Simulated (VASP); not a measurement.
Calculation: PBE GGA, VASP's PBE PAW potentials (set 64) (plane waves; VASP 6.6.1).

Input for VASP

**POSCAR**
```
Ga36N35
1
    4.8683178927    -8.4321738171     0.0000000000
    4.8683178927     8.4321738171     0.0000000000
    0.0000000000     0.0000000000    10.5562839806
Ga N
36 35
Direct
  0.2211733574   0.1101998994   0.2501672465
  0.1113054424   0.2222272395   0.0000471945
  0.2221127816   0.1110956125   0.7494099422
  0.1099446872   0.2216243444   0.5005311676
  0.2213995550   0.4435140005   0.2503245397
  0.1111526399   0.5554715599   0.0003805768
  0.2221445538   0.4444063954   0.7499670134
  0.1113875990   0.5562760071   0.5006210993
  0.2223066109   0.7775229138   0.2504050136
  0.1110397216   0.8888878797   0.0003461669
  0.2222318488   0.7778574332   0.7500971932
  0.1113643264   0.8886379939   0.5003715322
  0.5559330207   0.1097637952   0.2500618947
  0.4445292221   0.2220958698   0.0002958403
  0.5554896998   0.1109480869   0.7494212654
  0.4441352415   0.2215228676   0.4996545970
  0.5557359877   0.4432886323   0.2444719592
  0.4447402282   0.5551363251   0.0007746257
  0.5554595754   0.4442141682   0.7512313215
  0.4432632238   0.5564591779   0.5005297460
  0.5560563177   0.7780461279   0.2503189587
  0.4446392335   0.8887425843   0.0002614236
  0.5555789423   0.7777314240   0.7500972306
  0.4435368733   0.8885456374   0.5004672626
  0.8888047297   0.1104581378   0.2502921854
  0.7776582296   0.2221002182   0.0001345021
  0.8887340579   0.1108213916   0.7503654546
  0.7782453544   0.2214820993   0.5003758933
  0.8896893461   0.4434889662   0.2501267379
  0.7776944696   0.5552915516   0.0005103243
  0.8890160892   0.4442349811   0.7498401763
  0.7792336654   0.5558090241   0.5002464184
  0.8892628079   0.7779640835   0.2503192095
  0.7777871460   0.8885523518   0.0003705198
  0.8888229793   0.7776168177   0.7498502502
  0.7778657305   0.8891552814   0.5007040427
  0.2231035420   0.1125349513   0.4380752937
  0.1110303866   0.2218329329   0.1875943881
  0.2230621955   0.1112843206   0.9376263867
  0.1109053911   0.2222114037   0.6881696357
  0.2227644214   0.4437924844   0.4382850367
  0.1113729452   0.5552153193   0.1880509542
  0.2233352039   0.4450684459   0.9380970406
  0.1110833333   0.5554654708   0.6882897022
  0.2220523180   0.7777136437   0.4379669677
  0.1109269629   0.8884809776   0.1880533631
  0.2222336518   0.7777882993   0.9378512603
  0.1108347894   0.8888950957   0.6880615376
  0.5559295934   0.1122758671   0.4380452578
  0.4444727182   0.2216899286   0.1898078586
  0.5549591698   0.1110634723   0.9376441026
  0.4451298104   0.2235642240   0.6866979271
  0.4448901568   0.5544522403   0.1904229101
  0.5556600702   0.4440880805   0.9392366734
  0.4450566739   0.5547761745   0.6874297756
  0.5558001372   0.7767143760   0.4382144915
  0.4446131152   0.8882827522   0.1879503107
  0.5550043869   0.7765604708   0.9381572765
  0.4446589599   0.8887653321   0.6881384123
  0.8887017503   0.1106071541   0.4378717565
  0.7777987835   0.2216792154   0.1876811579
  0.8888225619   0.1108176890   0.9379433337
  0.7778170925   0.2220678334   0.6880317829
  0.8876707446   0.4437423585   0.4381957669
  0.7774217215   0.5545868694   0.1900832904
  0.8887752207   0.4448879978   0.9379837817
  0.7763330482   0.5546195464   0.6873054263
  0.8872842048   0.7764709611   0.4382857601
  0.7778482771   0.8883172723   0.1878199727
  0.8885449221   0.7766971051   0.9379637632
  0.7776124443   0.8885538536   0.6883311189
```

### KPOINTS
```
Automatic mesh
0
Gamma
1 1 1
0 0 0
```

**INCAR**
```
SYSTEM=Ga36N35
ISMEAR=0   # Gaussian
ISPIN=2
NUPDOWN=3
LHYPERFINE=.TRUE.
NELM=100   # most electronic steps
LWAVE=.TRUE.
SIGMA=0.05   # width (eV)
LCHARG=.FALSE.
LORBIT=11   # lm-projected
GGA=PE
NELMIN=4
ISYM=0
EDIFF=1E-6   # SCF stop (eV)
ENCUT=400   # plane-wave cut-off (eV)
LREAL=Auto
NELECT=281.0
ALGO=Fast   # Davidson, then RMM-DIIS
MAGMOM=71*0.0423
PREC=Normal
LMAXMIX=4
LASPH=.TRUE.
```

POTCAR, in this order: Ga N (PBE.64 set). Program: vasp_gam. Read from the step before: WAVECAR.

Output of the run:

File OSZICAR:
```
       N       E                     dE             d eps       ncg     rms          rms(c)
DAV:   1    -0.427596618849E+03   -0.42760E+03   -0.17281E-05   792   0.119E-02    0.648E-03
RMM:   2    -0.427596617171E+03    0.16777E-05   -0.64160E-06   627   0.433E-03    0.426E-03
RMM:   3    -0.427596617215E+03   -0.44536E-07   -0.15693E-06   558   0.263E-03    0.949E-04
RMM:   4    -0.427596617242E+03   -0.26959E-07   -0.42042E-07   495   0.124E-03
   1 F= -.42759662E+03 E0= -.42759161E+03  d E =-.100158E-01  mag=     3.0000
```

OUTCAR:
```
------------------------ aborting loop because EDIFF is reached ----------------------------------------
  FORCE on cell =-STRESS in cart. coord.  units (eV):
  Direction    XX          YY          ZZ          XY          YZ          ZX
  --------------------------------------------------------------------------------------
  Total      -23.2072630    -22.7331641    -22.9792990     -0.0366071      0.0712933      0.0066840
  in kB      -42.9017459    -42.0253103    -42.4803238     -0.0676731      0.1317953      0.0123562
  external PRESSURE =     -42.4691267 kB  Pullay stress =       0.0000000 kB
  volume of cell :      866.68
      direct lattice vectors                 reciprocal lattice vectors
     4.868317893 -8.432173817  0.000000000     0.102704879 -0.059296690  0.000000000
     4.868317893  8.432173817  0.000000000     0.102704879  0.059296690  0.000000000
     0.000000000  0.000000000 10.556283981     0.000000000  0.000000000  0.094730305
 POSITION                                       TOTAL-FORCE (eV/Angst)
 -----------------------------------------------------------------------------------
      1.61323     -0.93575      2.64084        -0.008567     -0.005401     -0.008420
      1.62374      0.93531      0.00050        -0.004105     -0.003534      0.001992
      1.62216     -0.93612      7.91098         0.001607     -0.011307      0.013464
      1.61418      0.94170      5.28375        -0.002765     -0.011972     -0.001609
      3.23701      1.87291      2.64250         0.006078      0.001812     -0.016793
      3.24534      3.74657      0.00402         0.000627     -0.006065      0.007813
      3.24498      1.87415      7.91686         0.005746     -0.003046      0.001306
      3.25040      3.75138      5.28470        -0.002230     -0.000031     -0.007333
      4.86749      4.68168      2.64335        -0.008611     -0.001352      0.010024
      4.86797      6.55895      0.00365         0.002501     -0.003822      0.002571
      4.86875      4.68513      7.91824        -0.001173     -0.001564      0.012497
      4.86833      6.55411      5.28206        -0.003941     -0.015260      0.008774
      3.24082     -3.76218      2.63972         0.003869      0.006570      0.001008
      3.24534     -1.87560      0.00312        -0.007016      0.008054     -0.002033
      3.24443     -3.74845      7.91110         0.003724      0.003786      0.011351
      3.24064     -1.87711      5.27450         0.002024     -0.002354     -0.023506
      4.86357     -0.94818      2.58072         0.007599      0.014367      0.000124
      4.86772      0.93088      0.00818        -0.005782      0.004118     -0.000099
      4.86673     -0.93804      7.93021         0.000960      0.000950      0.006057
      4.86697      0.95449      5.28373        -0.017145     -0.001735     -0.012168
      6.49483      1.87186      2.64244        -0.010348      0.001444     -0.011810
      6.49133      3.74476      0.00276        -0.005473      0.006298      0.001919
      6.49098      1.87323      7.91824        -0.008376      0.004480     -0.005288
      6.48500      3.75239      5.28307        -0.002981     -0.007244     -0.004604
      4.86473     -6.56315      2.64216         0.009619      0.007477     -0.006417
      4.86714     -4.68456      0.00142        -0.006292     -0.003191      0.000662
      4.86615     -6.55949      7.92107         0.004867      0.005896      0.003947
      4.86699     -4.69472      5.28211        -0.009952      0.001644     -0.002455
      6.49034     -3.76244      2.64041         0.001149     -0.004675      0.003869
      6.48940     -1.87534      0.00539        -0.003771      0.000772      0.002975
      6.49069     -3.75047      7.91553        -0.005667      0.012925     -0.004866
      6.49941     -1.88396      5.28074         0.005657      0.019589      0.000430
      8.11659     -0.93849      2.64244         0.003079     -0.000589      0.000099
      8.11227      0.93399      0.00391        -0.006821      0.008741     -0.001303
      8.11276     -0.93771      7.91563         0.003194     -0.008344     -0.003766
      8.11559      0.93841      5.28557         0.015084      0.008161     -0.002073
      1.63399     -0.93233      4.62445         0.000027     -0.001015      0.001588
      1.62048      0.93431      1.98030        -0.000559     -0.001887      0.001566
      1.62771     -0.94253      9.89785         0.006224     -0.001805      0.007634
      1.62172      0.93855      7.26451        -0.003327     -0.002097      0.004070
      3.24501      1.86375      4.62666         0.013651     -0.008639     -0.004384
      3.24516      3.74256      1.98512        -0.016311     -0.006891      0.003612
      3.25400      1.86969      9.90282        -0.008886      0.000617     -0.004770
      3.24497      3.74711      7.26578        -0.006277     -0.010069      0.002166
      4.86718      4.68543      4.62330         0.004076     -0.002248      0.010523
      4.86544      6.55647      1.98514         0.004065      0.012788     -0.000233
      4.86842      4.68453      9.90022         0.000162     -0.008213      0.000842
      4.86700      6.56074      7.26337         0.007808     -0.008762      0.004011
      3.25304     -3.74097      4.62413         0.010288     -0.004493     -0.003877
      3.24309     -1.87854      2.00367         0.012219      0.002477      0.013519
      3.24241     -3.74301      9.89804         0.013059      0.008033      0.003688
      3.25542     -1.86828      7.24898        -0.002945      0.000577      0.014991
      4.86512      0.92385      2.01016         0.010241      0.005548     -0.001003
      4.86709     -0.94079      9.91485         0.006312      0.011927     -0.002019
      4.86750      0.92517      7.25670         0.001578     -0.001812     -0.012183
      6.48710      1.86279      4.62592         0.001128      0.002114      0.001339
      6.48896      3.74110      1.98406         0.002901     -0.009508      0.003714
      6.48248      1.86820      9.90345         0.002681     -0.001397      0.003413
      6.49153      3.74478      7.26418        -0.002824      0.011364      0.006421
      4.86495     -6.56103      4.62230        -0.009838     -0.005963      0.008390
      4.86578     -4.68930      1.98122         0.000644      0.000672     -0.006868
      4.86657     -6.56027      9.90120         0.007682      0.003913      0.000541
      4.86776     -4.68617      7.26306        -0.002044     -0.008806      0.009345
      6.48174     -3.74328      4.62572        -0.009011     -0.007702     -0.017271
      6.48464     -1.87898      2.00657         0.005719      0.011007      0.005455
      6.49270     -3.74293      9.90162        -0.012086      0.002508     -0.002781
      6.47950     -1.86953      7.25539         0.000696     -0.008216     -0.016099
      8.09969     -0.93440      4.62667        -0.001035     -0.007887     -0.011338
      8.11142      0.93149      1.98268        -0.008042      0.005471     -0.001967
      8.10693     -0.94312      9.90141        -0.000075     -0.005731      0.005291
      8.11143      0.93548      7.26622         0.015735      0.008531     -0.003666
 -----------------------------------------------------------------------------------
    total drift:                               -0.017499      0.030196     -0.438195
  FREE ENERGIE OF THE ION-ELECTRON SYSTEM (eV)
  ---------------------------------------------------
  free  energy   TOTEN  =      -427.5966172423 eV

  energy  without entropy=     -427.5866014560  energy(sigma->0) =     -427.59160935

 total charge

# of ion       s       p       d       tot
------------------------------------------
    1        0.991   1.329   0.350   2.669
    2        0.990   1.323   0.344   2.657
    3        0.990   1.324   0.346   2.659
    4        0.989   1.333   0.352   2.674
    5        0.990   1.328   0.350   2.668
    6        0.990   1.325   0.345   2.660
    7        0.990   1.325   0.346   2.660
    8        0.994   1.315   0.341   2.650
    9        0.991   1.326   0.348   2.665
   10        0.990   1.325   0.345   2.659
   11        0.990   1.328   0.347   2.666
   12        0.994   1.313   0.341   2.648
   13        0.991   1.329   0.350   2.670
...
```
(Selected blocks of OUTCAR.)

### OUTCAR
```
 val. band max:        4.4384450668   @ k =   0.0000   0.0000   0.0000

 cond. band min:       2.4914694536   @ k =   0.0000   0.0000   0.0000


 Fermi energy:         4.6994200190

 spin component 1

 k-point     1 :       0.0000    0.0000    0.0000
  band No.  band energies     occupation
      1     -12.9884      1.00000
      2     -12.1662      1.00000
      3     -12.1231      1.00000
      4     -11.7841      1.00000
      5     -11.7828      1.00000
      6     -11.7507      1.00000
      7     -11.7476      1.00000
      8     -11.7292      1.00000
      9     -11.6452      1.00000
     10     -11.1421      1.00000
     11     -11.1346      1.00000
     12     -11.1317      1.00000
     13     -11.1242      1.00000
     14     -11.1239      1.00000
     15     -11.1160      1.00000
     16     -11.1122      1.00000
     17     -11.0735      1.00000
     18     -11.0724      1.00000
     19     -11.0719      1.00000
     20     -11.0655      1.00000
     21     -10.9122      1.00000
     22     -10.7259      1.00000
     23     -10.4330      1.00000
     24     -10.4020      1.00000
     25     -10.4009      1.00000
     26     -10.3969      1.00000
     27     -10.3830      1.00000
     28     -10.3626      1.00000
     29     -10.3617      1.00000
     30     -10.2955      1.00000
     31     -10.2802      1.00000
     32     -10.2787      1.00000
     33     -10.2499      1.00000
     34     -10.2485      1.00000
     35     -10.2230      1.00000
     36      -4.1455      1.00000
     37      -3.7899      1.00000
     38      -3.3999      1.00000
     39      -3.3711      1.00000
     40      -3.3679      1.00000
     41      -3.3658      1.00000
     42      -3.1861      1.00000
     43      -3.1832      1.00000
     44      -3.1752      1.00000
     45      -3.1653      1.00000
     46      -3.1646      1.00000
     47      -3.1124      1.00000
     48      -2.8751      1.00000
     49      -2.8735      1.00000
...
```

At this cut-off the stress carries a Pulay error, which pulls relaxed volumes low. The cell is charged, with a uniform compensating background.  The supercell is sampled at Γ alone, which is coarse: total energies, pressure and levels can be off, energies of defects by several tenths of an eV.

The cell is a supercell with a defect, built from GaN (wurtzite): vac_N, charge +2. NUPDOWN holds the total moment at 3 μB, a high-spin excited state and not the ground state: the highest filled spin-up level (4.44 eV) lies above the lowest empty spin-down level (2.49 eV), so the printed band edges give no band gap.
